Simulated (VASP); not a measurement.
Wanted: the native input for a VASP 6.6.1 run.

* Task: relaxation of the atoms
* Functional: RPBE
* Potentials or basis: VASP PAW PBE potentials, release 64 (Ru_pv, N)
* Cutoff: 520 eV
* k mesh: 6 × 6 × 1
* Occupations: methfessel-paxton, width 0.15 eV
* Spin: no spin polarisation
* Dipole correction: yes
* Further INCAR settings: ALGO = Normal; EDIFF = 1e-06; IBRION = 2; EDIFFG = -0.01; NSW = 40

The structure of Ru20N lies in POSCAR:

```
Ru20N
1.0
    5.4120000000      0.0000000000      0.0000000000
    2.7060000000      4.6869294900      0.0000000000
    0.0000000000      0.0000000000     22.5640000000
Ru N
20 1
Direct
    0.0000000000      0.0000000000      0.3102286800
    0.5000000000      0.0000000000      0.3102286800
    0.0000000000      0.5000000000      0.3102286800
    0.5000000000      0.5000000000      0.3102286800
    0.8333333300      0.3333333300      0.4051143400
    0.3333333300      0.3333333300      0.4051143400
    0.8333333300      0.8333333300      0.4051143400
    0.3333333300      0.8333333300      0.4051143400
    0.0000000000      0.0000000000      0.5000000000
    0.5000000000      0.0000000000      0.5000000000
    0.0000000000      0.5000000000      0.5000000000
    0.5000000000      0.5000000000      0.5000000000
    0.8333333300      0.3333333300      0.5948856600
    0.3333333300      0.3333333300      0.5948856600
    0.8333333300      0.8333333300      0.5948856600
    0.3333333300      0.8333333300      0.5948856600
    0.0000000000      0.0000000000      0.6897713200
    0.5000000000      0.0000000000      0.6897713200
    0.0000000000      0.5000000000      0.6897713200
    0.5000000000      0.5000000000      0.6897713200
    0.8333333300      0.3333333300      0.7363056200
```

The cell was built by a generator and needn't be a form met in nature.

These files were run (other wordings do the same):

INCAR

```
PREC = Accurate
ENCUT = 520
EDIFF = 1E-6
ISMEAR = 1
SIGMA = 0.15
LREAL = False
LASPH = True
NELM = 80
ALGO = Normal
ISIF = 2
LWAVE = False
LCHARG = False
LDIPOL = True
IDIPOL = 3
DIPOL = 0.5 0.5 0.511
GGA = RP
IBRION = 2
NSW = 40
EDIFFG = -0.01
```

KPOINTS

```
regular mesh
0
Gamma
  6 6 1
```

Potentials or basis: VASP PAW PBE potentials, release 64 (Ru_pv, N).

Command:

```bash
$ cat potpaw_PBE.64/Ru_pv/POTCAR potpaw_PBE.64/N/POTCAR > POTCAR
$ mpirun -np 8 vasp_std > vasp.out
```

Results of the run:

```yaml
Energy_gained_by_relaxing: 19.5 meV/atom
Ionic_steps: 15
Largest_force_after_relaxing: 0.007 eV/Å
Band_gap_on_the_k_mesh: none (metal or under the smearing width)
```

Caveat: the PAW data sets were made with another functional, which shifts forces and pressure a little.

Run time: 24 min on 8 MPI ranks on AMD EPYC 9R45 (Zen 5), with other jobs on the host, peak memory 0.26 GiB a rank.
